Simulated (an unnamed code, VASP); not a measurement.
# As (zigzag As chain) in two plane-wave programs, part 2 of 2

Aim: how closely do two programs agree when they are given the same cell, functional and k mesh? The structure shown is the end of the unnamed-code relaxation below.

VASP 6.6.1 and the unnamed code.

So far: Set-up; the unnamed code: relaxation, PBE; VASP: single point, PBE; Differences; the unnamed code: relaxation, LDA; VASP: single point, LDA.

### 7. Side by side

What differs besides the data sets and the points named for the pairs above, as far as they apply: the two LDA forms differ slightly; the data sets hold 30 valence electrons in the unnamed code (on its default PAW (the set named soft_2) files) and 10 in VASP; VASP's log shows a relativistic correction to its local exchange, the unnamed code's none. Total energies have different zeros and are not compared.

Both answers:

```
      quantity  unnamed  VASP  difference
pressure (GPa)    0.01  0.11       -0.10
```

Forces (eV/Å; atoms numbered as in POSCAR):

```
atom       unnamed x, y, z          VASP x, y, z
 As1   0.009, 0.000, 0.000  -0.139, 0.000, 0.000
 As2  -0.009, 0.000, 0.000   0.139, 0.000, 0.000
```

The forces differ by 86 meV/Å r.m.s., where the r.m.s. force is 0.005 eV/Å in the unnamed code and 0.080 eV/Å in VASP: the atoms lie near their places of rest in the unnamed code, so a percentage would say little (all taken over all components).

### 8. The unnamed code: relaxation, PBEsol

This run makes the geometry at which the two programs are then compared. The cell compared in this pair holds 229.74 Å³, against 227.71 Å³ for the pair before.

The structure compared here is the end of the unnamed-code relaxation.

The input, input.yaml:

```yaml
crystal:
  lattice:
    - [9.0, 0.0, 0.0]
    - [0.0, 7.5, 0.0]
    - [0.0, 0.0, 3.9926890149]
  atoms:
    - { symbol: As, position: [0.441029155, 0.5, 0.0], spin: 0.3 }
    - { symbol: As, position: [0.558970845, 0.5, 0.5], spin: 0.3 }
magnetization:
  spin_polarized: true
kpoints:
  mp_grid: { grid: [1, 1, 21] }
scf:
  occupations: { method: fermi_dirac, width: 0.05 }
hamiltonian:
  xc: pbesol
relax:
  cell: { fix: [a, b, alpha, beta, gamma] }
  max_steps: 60
```

Launch:

```console
> dft run input.yaml --threads 4 --pin off --max-ram 8192MiB --backend cpu --events-out ev --progress --plain --runs-dir out
```

Numbers of over 12 decimals in the logs are rounded to 6 here.

The log of the run:

```text
[...]
Crystal: 2 atoms, lattice volume = 269.507 Å³
Basis set: ecut = 420 eV, 5275 PW (Γ), exchange–correlation on 128×108×54 points (8 copies of the dense FFT grid, shifted against one another)
Bands: 20, of which v1, the nominal top of the filled ones, is band 15 counted from 1 (14 counted from 0)
Symmetry: 8 space group operations
[...]
0.000000       0.000000       0.001799
  P = ⅓ Tr σ = 0.0124 GPa (0.124 kbar)
--- Relaxed structure (8 steps of the walk, 8 accepted, 1 SCFs on fresh bases) ---
[...]
cell:  # Å, volume = 229.7416 Å³
    - [9.0, 0.0, 0.0]
    - [0.0, 7.5, 0.0]
    - [0.0, 0.0, 3.403579]
  atoms:
    - { symbol: As, position: [0.411320, 0.5, 0.0] }
    - { symbol: As, position: [0.588680, 0.5, 0.500000] }
[key lines of the parts left out:]
SCF converged after 6 iterations
Magnetization: -0.0000 μB (15.0000 up, 15.0000 down)
Free energy (F): -9624.808732 eV
Fermi energy:    -2.315212 eV
```

The job ended after 19 s (4 threads of Arm Neoverse V2, shared host).

### 9. VASP: single point, PBEsol

The same cell, functional, mesh and smearing now go to VASP, with its own data sets.

The input, INCAR:

```
SYSTEM = As
PREC = Accurate
ENCUT = 500
EDIFF = 1E-06
NELM = 200
ISMEAR = -1
SIGMA = 0.05
LREAL = .FALSE.
ALGO = Normal
GGA = PS
NBANDS = 12
ISPIN = 2
MAGMOM = 0 0
LORBIT = 11
LWAVE = .FALSE.
LCHARG = .FALSE.
ISIF = 2
LASPH = .TRUE.
GGA_COMPAT = .FALSE.
KPAR = 2
```

The input, POSCAR:

```
As
1.0
    9.0000000000      0.0000000000      0.0000000000
    0.0000000000      7.5000000000      0.0000000000
    0.0000000000      0.0000000000      3.4035792906
As
2
Direct
    0.4113197753      0.5000000000      0.0000000000
    0.5886802247      0.5000000000      0.5000000000
```

The input, KPOINTS:

```
Automatic mesh
0
Gamma
1 1 21
0 0 0
```

PAW data sets: As (PBE family, release 64).

Launch:

```console
> mpirun -np 2 vasp_std
```

The log of the run:

```text
[banner, memory and clock lines left out]
running    2 mpi-ranks, on    1 nodes
[...]
|                                                                             |
|               ----> ADVICE to this user running VASP <----                  |
|                                                                             |
|     You enforced a specific xc type in the INCAR file but a different       |
|     [... a line on the potential file left out ...]
|     I HOPE YOU KNOW WHAT YOU ARE DOING!                                     |
|                                                                             |

 LDA part: xc-table for (Slater+PW92), standard interpolation
 POSCAR, INCAR and KPOINTS ok, starting setup
[...]
entering main loop
       N       E                     dE             d eps       ncg     rms          rms(c)
DAV:   1     0.520540797923E+02    0.52054E+02   -0.29337E+03   528   0.533E+02
DAV:   2    -0.314649329804E+01   -0.55201E+02   -0.52495E+02   756   0.909E+01
DAV:   3    -0.903850879526E+01   -0.58920E+01   -0.58724E+01   700   0.368E+01
DAV:   4    -0.915308475757E+01   -0.11458E+00   -0.11454E+00   612   0.620E+00
[...]
DAV:  14    -0.896770586546E+01   -0.29888E-04   -0.79254E-06   528   0.164E-02    0.139E-03
DAV:  15    -0.896771276716E+01   -0.69017E-05   -0.19421E-06   540   0.788E-03    0.117E-03
DAV:  16    -0.896771368167E+01   -0.91451E-06   -0.39795E-07   540   0.377E-03
   1 F= -.89677137E+01 E0= -.89669610E+01  d E =-.150534E-02  mag=     0.0000
```

OUTCAR, selected parts (step 9):

```text
  Total        0.1110243      0.1577298      0.1977756      0.0000000      0.0000000      0.0000000
  in kB        0.7742638      1.0999796      1.3792521      0.0000000      0.0000000      0.0000000
  external PRESSURE =       1.0844985 kB  Pullay stress =       0.0000000 kB

 POSITION                                       TOTAL-FORCE (eV/Angst)
 -----------------------------------------------------------------------------------
      3.70188      3.75000      0.00000        -0.139238      0.000000      0.000000
      5.29812      3.75000      1.70179         0.139238      0.000000      0.000000
 -----------------------------------------------------------------------------------
    total drift:                                0.000000     -0.000000      0.000000

  FREE ENERGIE OF THE ION-ELECTRON SYSTEM (eV)
  ---------------------------------------------------
  free  energy   TOTEN  =        -8.9677136817 eV

  energy  without entropy=       -8.9662083389  energy(sigma->0) =       -8.96696101

 magnetization (x)
# of ion       s       p       d       tot
------------------------------------------
    1       -0.000   0.000  -0.000   0.000
    2       -0.000   0.000  -0.000   0.000
--------------------------------------------------
tot         -0.000   0.000  -0.000   0.000

[... 1 part as in an earlier step ...]

[... 2 further parts left out ...]
[key lines of the parts left out:]
E-fermi :  -3.3151
```

### 10. Comparison

What differs besides the data sets and the points named for the pairs above, as far as they apply: the data sets hold 30 valence electrons in the unnamed code (on its default PAW (the set named soft_2) files) and 10 in VASP; the unnamed code makes its cores anew for this functional, VASP keeps those of its PBE data sets. Total energies have different zeros and are not compared.

Compared:

```
      quantity  unnamed  VASP  difference
pressure (GPa)    0.01  0.11       -0.10
```

Forces (eV/Å; atoms numbered as in POSCAR):

```
atom      unnamed x, y, z          VASP x, y, z
 As1  0.000, 0.000, 0.000  -0.139, 0.000, 0.000
 As2  0.000, 0.000, 0.000   0.139, 0.000, 0.000
```

The forces differ by 81 meV/Å r.m.s., where the r.m.s. force is 0.000 eV/Å in the unnamed code and 0.080 eV/Å in VASP: the atoms lie near their places of rest in the unnamed code, so a percentage would say little (all taken over all components).

### 11. Outcome

```yaml
r_m_s_force_difference_single_point_pbe: 61 meV/Å
r_m_s_force_difference_single_point_lda: 86 meV/Å
r_m_s_force_difference_single_point_pbesol: 81 meV/Å
```

**Reading.** The r.m.s. force difference is 86 meV/Å (single point, LDA), beyond the 12 meV/Å picked in this series as the mark of a large difference. The data sets hold unlike numbers of valence electrons (30 in the unnamed code and 10 in VASP), so part of the differences may come from the potentials. What causes the difference of the single point, PBE pair stays open here. What causes the difference of the single point, LDA pair stays open here. What causes the difference of the single point, PBEsol pair stays open here. 5 further pairs of this series are not shown here. How closely two codes agree says nothing of how well the functional describes the real material.

[Lines on the potential files, build, host, timing and source positions are cut from VASP's logs without a mark.]

[Logs are printed without paths, hosts, clocks, repeated set-up lines and the standing remarks that a program may print on its own settings, such as how far it seeks lower states.]

[Hosts, paths, dates, database ids (printed as entryN), source tags and the programs' standing remarks are cut or masked in the printed files.]

[VASP runs that did not converge can be left out without a line of their own.]
